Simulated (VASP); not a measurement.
The cell holds one K (bcc) (100) slab, with vacuum along c, ions free to move until forces fall under 0.03 eV/Å, no reconstruction beyond this cell, dipole correction on.

Consider the following.

```
CELL_PARAMETERS angstrom
      5.33285     0.00000     0.00000
      0.00000     5.33285     0.00000
      0.00000     0.00000    25.81585
ATOMIC_POSITIONS crystal
  K  0.50000 0.00000 0.34442
  K  0.00000 0.50000 0.44827
  K  0.50000 0.00000 0.55173
  K  0.00000 0.50000 0.65558
```

Calculation: r2SCAN meta-GGA, VASP's PBE PAW potentials (set 64) (plane waves; VASP). Numerical set-up: 400 eV cut-off, 5×5×1 Γ-centred mesh, first-order Methfessel-Paxton smearing of 0.10 eV, potentials K_sv.

Slab and bulk use different k-meshes, so the surface energy is good to a few per cent at best.

Question: Predict its surface energy, work function, band gap (on the k-mesh).

Answer: 
The surface energy is 0.13 J/m² and the work function comes out as 2.32 eV. The band gap (on the k-mesh) is none (metal, semimetal or under 0.01 eV).

The cell is a thin slab with vacuum, built from K (bcc): (100) face.
